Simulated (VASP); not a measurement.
Calculation: HSE06 screened hybrid, VASP's PBE PAW potentials (set 64) (plane waves; VASP).

VASP ran on this input.

INCAR:
```
SYSTEM = Ga36N35
PREC = Normal; ENCUT = 400; LREAL = Auto
LASPH = T; ISYM = 0; NELECT = 285.0
EDIFF = 1E-5; NELM = 50; NELMIN = 4
ALGO = Normal; LMAXMIX = 4
ISMEAR = 0; SIGMA = 0.05
GGA = PE; LHFCALC = T; AEXX = 0.25
HFSCREEN = 0.2; PRECFOCK = Fast
ISPIN = 2; MAGMOM = 71*0.0423; NUPDOWN = 3
ISIF = 0
LWAVE = F; LCHARG = F; LORBIT = 10
```

**POSCAR**
```
Ga36N35
1.0
  4.8683178927  -8.4321738171   0.0000000000
  4.8683178927   8.4321738171   0.0000000000
  0.0000000000   0.0000000000  10.5562839806
Ga N
36 35
Cart
  1.6427120311  -0.9382059876   2.6435935078
  1.6206716960   0.9370093128  10.5534942672
  1.6299923535  -0.9336174777   7.9168009283
  1.6033246671   0.9328210656   5.2684723276
  3.2412343304   1.8766819253   2.6282872570
  3.2481778399   3.7469841867  10.5510451112
  3.2486159296   1.8705089543   7.9089622150
  3.2592255527   3.7520684941   5.2815749540
  4.8726897907   4.6856698123   2.6347827909
  4.8719754385   6.5618596781   0.0089436828
  4.8815525970   4.6846737002   7.9175587534
  4.8682221470   6.5566724333   5.2734347701
  3.2544452111  -3.7260206558   2.6458382995
  3.2589892737  -1.8666867367  10.5548457555
  3.2544131674  -3.7473086880   7.9166180058
  3.4164414256  -1.7642079194   5.3109568757
  4.8990512739  -0.9166905093   2.7266870142
  4.8694439030   0.9409554817  10.5427228272
  4.8862525100  -0.9355695967   7.9150428805
  4.7435076634   0.8183400911   5.2483881327
  6.4712438368   1.8656684952   2.6481225906
  6.4996989402   3.7454424632   0.0096680223
  6.4908268607   1.8760867428   7.9085311977
  6.4931465144   3.7475963608   5.2733123489
  4.8529806252  -6.5648643888   2.6419853508
  4.8688448550  -4.6861099575   0.0001938545
  4.8648281359  -6.5615491186   7.9119864869
  4.8587394164  -4.6908607665   5.2701838559
  6.4935753874  -3.7502992528   2.6299149241
  6.4964628159  -1.8754889826  10.5454071487
  6.4977223690  -3.7509694074   7.9120164129
  6.3369323295  -1.9204218091   5.2512461073
  8.0985923835  -0.9492511200   2.6491424997
  8.1118765290   0.9339641227   0.0033058069
  8.1234585274  -0.9449693262   7.9106218328
  8.0688035714   0.9114678671   5.2798689403
  1.6471116692  -0.9480867785   4.6304947535
  1.6129848888   0.9384780879   1.9849044634
  1.6250328145  -0.9360754859   9.9075570249
  1.6186791835   0.9392984043   7.2598263269
  3.1898918090   1.9131252923   4.6061363257
  3.2517259235   3.7509156743   1.9755152389
  3.2389258900   1.8743016221   9.8953604306
  3.2578653422   3.7479087063   7.2683723882
  4.8763632164   4.6869096513   4.6233315717
  4.8763780259   6.5648590276   1.9984633346
  4.8770063470   4.6856885874   9.9072831791
  4.8812761033   6.5574409787   7.2633736922
  3.2517155759  -3.7100534181   4.6334650491
  3.2601402268  -1.8635228401   1.9830103494
  3.2493508402  -3.7473073877   9.9077629812
  3.2504283075  -1.8740350642   7.3083385723
  4.8615267197   0.9636941023   1.9533266995
  4.8780107165  -0.9333675227   9.9025260256
  4.8732697762   0.9448809377   7.2764854657
  6.4315298033   1.8379277446   4.6430296145
  6.5029837535   3.7507769169   1.9997712993
  6.4987398879   1.8791282431   9.8996788955
  6.5022886005   3.7500315347   7.2613377545
  4.8231952102  -6.5790262525   4.6307876155
  4.8650256387  -4.6899034517   1.9873525227
  4.8643476305  -6.5601491560   9.9030240521
  4.8729407271  -4.6903048619   7.2619765057
  6.5030655646  -3.8137095237   4.6081788843
  6.5104629366  -1.8906826013   1.9561646689
  6.4914804348  -3.7555459276   9.8986963219
  6.5107289478  -1.8825626599   7.2802874349
  8.0604364898  -0.9685491895   4.6429557976
  8.1006336775   0.9295766248   1.9937098959
  8.1245132646  -0.9353898430   9.9014588149
  8.1132152882   0.9326268507   7.2672729988
```

### KPOINTS
```
Automatic mesh
0
Gamma
1 1 1
0 0 0
```

POTCAR, in this order: Ga N (PBE.64 set). Program: vasp_gam. Read from the step before: WAVECAR.

What VASP printed:

**OUTCAR**
```
 ion  position               nearest neighbor table
   1  0.224  0.113  0.250-  50 1.98  37 1.99  46 1.99  38 1.99  13 3.22   4 3.22  14 3.24   5 3.24
                            12 3.24  10 3.24   2 3.24   9 3.25  17 3.26  25 3.26  33 3.28  16 3.31
   2  0.111  0.222  1.000-  39 1.98  43 1.98  62 1.98  38 1.99   5 3.23   3 3.23  27 3.24  10 3.24
                             7 3.24  26 3.24   1 3.24  34 3.25  25 3.25   6 3.25  14 3.25  18 3.25
   3  0.223  0.112  0.750-  52 1.97  48 1.98  40 1.98  39 1.99   2 3.23   7 3.24  14 3.24   4 3.24
                            35 3.24  12 3.25  11 3.25  27 3.25  10 3.25  15 3.25  19 3.26  16 3.27
   4  0.109  0.220  0.499-  41 1.98  37 1.99  40 1.99  60 1.99  20 3.14  25 3.22   1 3.22  27 3.23
                            12 3.23  28 3.24   3 3.24   5 3.25   7 3.25  16 3.25   8 3.27  36 3.27
   5  0.222  0.444  0.249-  53 1.98  41 1.98  42 1.98  38 1.99  20 3.20   2 3.23  21 3.23   6 3.23
                             1 3.24  29 3.24  18 3.24   4 3.25   9 3.25   8 3.25  17 3.25  25 3.26
   6  0.111  0.556  1.000-  42 1.98  66 1.98  43 1.98  47 1.99   5 3.23  29 3.23  31 3.23  11 3.24
                             9 3.24   7 3.24  18 3.24  30 3.24   2 3.25  26 3.25  10 3.25  22 3.25
   7  0.223  0.445  0.749-  55 1.97  44 1.98  40 1.99  43 1.99  20 3.23  18 3.23   8 3.23   3 3.24
                             6 3.24  23 3.24   2 3.24  31 3.24  19 3.25   4 3.25  27 3.25  11 3.25
   8  0.112  0.557  0.500-  41 1.96  64 1.96  45 1.98  44 1.99  31 3.23   7 3.23  11 3.23  12 3.23
                            24 3.23   9 3.24   5 3.25  29 3.25  28 3.27   4 3.27  20 3.29  32 3.29
   9  0.223  0.778  0.250-  57 1.98  42 1.98  46 1.98  45 1.99  10 3.23  22 3.23  12 3.23  24 3.24
                             8 3.24   6 3.24  21 3.24  33 3.24  29 3.25   5 3.25  13 3.25   1 3.25
  10  0.111  0.889  0.001-  70 1.98  39 1.98  47 1.99  46 1.99   9 3.23   2 3.24   1 3.24  33 3.24
                            34 3.24  35 3.24  30 3.24  11 3.25   3 3.25   6 3.25  22 3.25  14 3.26
  11  0.224  0.779  0.750-  59 1.98  48 1.98  44 1.98  47 1.99   8 3.23  24 3.24  23 3.24   6 3.24
                            12 3.24  35 3.24  15 3.24  22 3.24   3 3.25  10 3.25  31 3.25   7 3.25
  12  0.111  0.889  0.500-  45 1.98  48 1.99  37 2.00  68 2.01  35 3.23  33 3.23   8 3.23   4 3.23
                             9 3.23   1 3.24  11 3.24  24 3.25   3 3.25  36 3.25
  13  0.555  0.113  0.251-  50 1.98  49 1.99  57 1.99  61 1.99   1 3.22  28 3.22  14 3.23  24 3.24
                            29 3.24  22 3.24  26 3.24   9 3.25  17 3.26  25 3.26  21 3.29  16 3.31
  14  0.445  0.224  1.000-  54 1.98  50 1.98  39 1.99  51 1.99  13 3.23   1 3.24  18 3.24  30 3.24
                            19 3.24   3 3.24  15 3.24  26 3.25   2 3.25  10 3.26  22 3.26  17 3.32
  15  0.556  0.112  0.750-  52 1.97  59 1.98  63 1.98  51 1.99  26 3.23  28 3.24  14 3.24  11 3.24
                            27 3.24  31 3.24  24 3.24  22 3.25  23 3.25   3 3.25  19 3.25  16 3.28
  16  0.455  0.246  0.503-  52 2.01  37 2.06  49 2.07  20 2.90  32 2.93  17 3.10  19 3.10   4 3.25
                            28 3.26   3 3.27  15 3.28   1 3.31  13 3.31
  17  0.558  0.449  0.258-  53 2.03  50 2.03  65 2.03  20 3.06  32 3.07  16 3.10  21 3.20  33 3.20
                             5 3.25  29 3.25  13 3.26   1 3.26  18 3.31  30 3.31  14 3.32
  18  0.444  0.556  0.999-  53 1.97  54 1.98  58 1.99  43 1.99  19 3.23   7 3.23  23 3.23  14 3.24
                             6 3.24  21 3.24   5 3.24  34 3.24  22 3.24   2 3.25  30 3.25  17 3.31
  19  0.557  0.446  0.750-  52 1.98  67 1.98  55 1.99  54 1.99  16 3.10  32 3.19  20 3.19  30 3.22
                            18 3.23  35 3.24  23 3.24  14 3.24  31 3.24   7 3.25  15 3.25   3 3.26
  20  0.439  0.536  0.497-  41 2.01  55 2.04  56 2.06  16 2.90  17 3.06   4 3.14  32 3.17  19 3.19
                             5 3.20   7 3.23   8 3.29  21 3.29  36 3.33  23 3.35
  21  0.554  0.775  0.251-  53 1.97  69 1.99  57 1.99  56 2.00  17 3.20  36 3.22   5 3.23  24 3.23
                            22 3.24  18 3.24   9 3.24  34 3.25  25 3.25  33 3.25  13 3.29  20 3.29
  22  0.445  0.890  0.001-  58 1.98  51 1.98  47 1.99  57 1.99   9 3.23  26 3.24  21 3.24  34 3.24
                            13 3.24  11 3.24  18 3.24  15 3.25  23 3.25   6 3.25  10 3.25  14 3.26
  23  0.555  0.778  0.749-  55 1.97  59 1.98  71 1.98  58 1.99  36 3.21  18 3.23  24 3.23  11 3.24
                            19 3.24   7 3.24  27 3.24  34 3.25  15 3.25  22 3.25  35 3.26  20 3.35
  24  0.445  0.889  0.500-  45 1.98  59 1.99  49 2.00  56 2.01  21 3.23  23 3.23  28 3.23   8 3.23
                            11 3.24   9 3.24  13 3.24  15 3.24  36 3.24  12 3.25
  25  0.888  0.109  0.250-  69 1.98  61 1.99  38 1.99  60 1.99   4 3.22  28 3.23  34 3.23  26 3.24
                             2 3.25  21 3.25  33 3.25  36 3.26   5 3.26  29 3.26  13 3.26   1 3.26
  26  0.778  0.222  0.000-  51 1.98  66 1.98  62 1.98  61 1.99  29 3.23  15 3.23  22 3.24  25 3.24
                            27 3.24   2 3.24  31 3.24  13 3.24  14 3.25   6 3.25  30 3.25  34 3.25
  27  0.889  0.111  0.750-  71 1.98  40 1.98  63 1.98  62 1.99   4 3.23  28 3.24   2 3.24  26 3.24
                            23 3.24  15 3.24  34 3.24  35 3.24   3 3.25  31 3.25   7 3.25  36 3.26
  28  0.777  0.221  0.499-  64 1.98  49 1.99  63 1.99  60 1.99  32 3.14  13 3.22  25 3.23  24 3.23
                            15 3.24  27 3.24   4 3.24  29 3.24  31 3.25  16 3.26   8 3.27  36 3.28
  29  0.889  0.445  0.249-  65 1.98  64 1.98  42 1.99  61 1.99  32 3.20  33 3.23  26 3.23   6 3.23
                             5 3.24  30 3.24  13 3.24  28 3.24   9 3.25   8 3.25  17 3.25  25 3.26
  30  0.778  0.556  0.999-  65 1.97  54 1.98  70 1.99  66 1.99  19 3.22  31 3.23  35 3.23  14 3.24
                            29 3.24  33 3.24  34 3.24   6 3.24  10 3.24  26 3.25  18 3.25  17 3.31
  31  0.890  0.445  0.750-  67 1.97  44 1.98  63 1.99  66 1.99   8 3.23  30 3.23  32 3.23   6 3.23
                            35 3.24  15 3.24  26 3.24   7 3.24  19 3.24  28 3.25  27 3.25  11 3.25
  32  0.765  0.537  0.497-  64 2.01  67 2.04  68 2.06  16 2.93  17 3.07  28 3.14  20 3.17  19 3.19
                            29 3.20  31 3.23  33 3.29   8 3.29  36 3.32  35 3.35
  33  0.888  0.775  0.251-  65 1.97  69 1.99  46 1.99  68 1.99  17 3.20  36 3.22  29 3.23  12 3.23
                            30 3.24  10 3.24   9 3.24  34 3.25  25 3.25  21 3.25   1 3.28  32 3.29
  34  0.778  0.889  0.000-  70 1.98  58 1.98  62 1.98  69 1.99  25 3.23  30 3.24  22 3.24  18 3.24
                            27 3.24  10 3.24   2 3.25  23 3.25  33 3.25  35 3.25  26 3.25  21 3.25
  35  0.890  0.778  0.749-  67 1.97  48 1.98  71 1.98  70 1.99  36 3.22  12 3.23  30 3.23  19 3.24
                            11 3.24  31 3.24  10 3.24   3 3.24  27 3.24  34 3.25  23 3.26  32 3.35
  36  0.775  0.883  0.500-  68 1.98  60 1.99  56 1.99  71 1.99  23 3.21  35 3.22  33 3.22  21 3.22
                            24 3.24  12 3.25  25 3.26  27 3.26   4 3.27  28 3.28  32 3.32  20 3.33
  37  0.225  0.113  0.439-   4 1.99   1 1.99  12 2.00  16 2.06
  38  0.110  0.221  0.188-   5 1.99  25 1.99   2 1.99   1 1.99
...
```

File OSZICAR:
```
       N       E                     dE             d eps       ncg     rms          rms(c)
DAV:   1    -0.503928966240E+03   -0.50393E+03   -0.22287E+01   720   0.124E+01    0.939E+00
DAV:   2    -0.504097356265E+03   -0.16839E+00   -0.74231E-01   864   0.145E+00    0.642E+00
DAV:   3    -0.504049806353E+03    0.47550E-01   -0.21085E-02   837   0.360E-01    0.373E+00
DAV:   4    -0.504029420544E+03    0.20386E-01   -0.15254E-02   828   0.223E-01    0.211E+00
DAV:   5    -0.504023287869E+03    0.61327E-02   -0.40268E-03   828   0.117E-01    0.117E+00
DAV:   6    -0.504021062948E+03    0.22249E-02   -0.93086E-04   837   0.698E-02    0.648E-01
DAV:   7    -0.504020314950E+03    0.74800E-03   -0.36646E-04   819   0.473E-02    0.358E-01
DAV:   8    -0.504020075005E+03    0.23994E-03   -0.11600E-04   819   0.267E-02    0.198E-01
DAV:   9    -0.504020000148E+03    0.74857E-04   -0.39115E-05   693   0.145E-02    0.109E-01
DAV:  10    -0.504019979350E+03    0.20799E-04   -0.13696E-05   405   0.858E-03    0.598E-02
DAV:  11    -0.504019975099E+03    0.42502E-05   -0.61932E-06   468   0.486E-03
   1 F= -.50401998E+03 E0= -.50401998E+03  d E =-.135289E-13  mag=     3.0000
```

**OUTCAR**
```
------------------------ aborting loop because EDIFF is reached ----------------------------------------
  volume of cell :      866.68
      direct lattice vectors                 reciprocal lattice vectors
     4.868317893 -8.432173817  0.000000000     0.102704879 -0.059296690  0.000000000
     4.868317893  8.432173817  0.000000000     0.102704879  0.059296690  0.000000000
     0.000000000  0.000000000 10.556283981     0.000000000  0.000000000  0.094730305
  FREE ENERGIE OF THE ION-ELECTRON SYSTEM (eV)
  ---------------------------------------------------
  free  energy   TOTEN  =      -504.0199750994 eV

  energy  without entropy=     -504.0199750994  energy(sigma->0) =     -504.01997510

  exchange ACFDT corr.  =         0.00000000  see jH, gK, PRB 81, 115126

 total charge

# of ion       s       p       d       tot
------------------------------------------
    1        1.023   1.400   0.384   2.807
    2        1.025   1.404   0.385   2.814
    3        1.025   1.409   0.387   2.821
    4        1.022   1.394   0.382   2.797
    5        1.024   1.406   0.387   2.818
    6        1.025   1.404   0.386   2.815
    7        1.024   1.408   0.387   2.820
    8        1.031   1.433   0.397   2.862
    9        1.025   1.400   0.384   2.809
   10        1.024   1.399   0.383   2.806
   11        1.024   1.400   0.384   2.808
   12        1.024   1.373   0.369   2.766
   13        1.023   1.399   0.383   2.806
   14        1.022   1.398   0.383   2.803
   15        1.025   1.408   0.387   2.820
   16        1.031   1.163   0.273   2.467
   17        1.089   1.190   0.255   2.534
   18        1.026   1.412   0.390   2.828
   19        1.023   1.404   0.388   2.815
   20        1.075   1.192   0.262   2.528
   21        1.023   1.394   0.381   2.799
   22        1.024   1.398   0.383   2.805
   23        1.026   1.409   0.387   2.821
   24        1.023   1.368   0.367   2.758
   25        1.024   1.398   0.383   2.805
   26        1.025   1.404   0.385   2.814
   27        1.025   1.406   0.386   2.817
   28        1.022   1.393   0.381   2.796
   29        1.024   1.406   0.387   2.817
   30        1.026   1.412   0.390   2.827
   31        1.024   1.409   0.387   2.821
   32        1.080   1.193   0.260   2.533
   33        1.023   1.394   0.381   2.799
   34        1.024   1.401   0.384   2.809
   35        1.026   1.410   0.387   2.823
   36        1.022   1.398   0.383   2.803
   37        1.244   2.420   0.000   3.663
   38        1.237   2.453   0.000   3.690
   39        1.238   2.454   0.000   3.691
   40        1.238   2.453   0.000   3.691
   41        1.241   2.452   0.000   3.694
   42        1.237   2.456   0.000   3.694
   43        1.238   2.454   0.000   3.692
   44        1.237   2.455   0.000   3.693
   45        1.236   2.458   0.000   3.694
   46        1.238   2.451   0.000   3.688
   47        1.238   2.451   0.000   3.689
   48        1.237   2.455   0.000   3.692
   49        1.244   2.417   0.000   3.661
   50        1.242   2.440   0.000   3.682
   51        1.238   2.454   0.000   3.691
   52        1.244   2.450   0.000   3.694
   53        1.245   2.444   0.000   3.689
   54        1.237   2.458   0.000   3.696
   55        1.245   2.441   0.000   3.685
   56        1.243   2.414   0.000   3.657
   57        1.238   2.450   0.000   3.688
   58        1.238   2.453   0.000   3.692
   59        1.237   2.455   0.000   3.693
   60        1.237   2.450   0.000   3.687
   61        1.237   2.453   0.000   3.690
   62        1.238   2.454   0.000   3.691
   63        1.237   2.453   0.000   3.691
   64        1.241   2.453   0.000   3.694
   65        1.245   2.444   0.000   3.689
   66        1.238   2.455   0.000   3.692
   67        1.245   2.441   0.000   3.686
   68        1.243   2.417   0.000   3.660
   69        1.238   2.452   0.000   3.689
   70        1.238   2.454   0.000   3.692
   71        1.237   2.456   0.000   3.693
--------------------------------------------------
tot         80.439 135.257  13.349 229.045

 magnetization (x)

# of ion       s       p       d       tot
------------------------------------------
    1        0.010   0.000  -0.000   0.010
    2        0.009  -0.001  -0.000   0.009
    3        0.010   0.004   0.001   0.015
    4        0.008  -0.003  -0.000   0.004
    5        0.009  -0.002  -0.000   0.006
    6        0.010  -0.001  -0.000   0.009
    7        0.008   0.002   0.000   0.010
    8        0.000   0.008   0.006   0.013
    9        0.012  -0.000  -0.000   0.011
   10        0.010  -0.000  -0.000   0.010
   11        0.010  -0.001  -0.000   0.009
   12        0.001   0.003   0.001   0.005
   13        0.010   0.001  -0.000   0.010
   14        0.009   0.005   0.001   0.015
...
```
(Selected blocks of OUTCAR.)

The cell is charged, with a uniform compensating background. The supercell is sampled at Γ alone, which is coarse: total energies, pressure and levels can be off, energies of defects by several tenths of an eV.

The cell is a supercell with a defect, built from GaN (wurtzite): vac_N (a nitrogen vacancy), charge -2. NUPDOWN holds it in a high-spin state with three unpaired electrons; a low-spin state, not run here, may lie lower. The nearly even s moments of about 0.01 μB on atoms far from the vacancy show that about one of the three electrons is spread over the whole cell, in a state like the conduction-band edge. The energy is thus not that of a vacancy which binds all its extra charge. The cell's shape comes from a PBE relaxation.
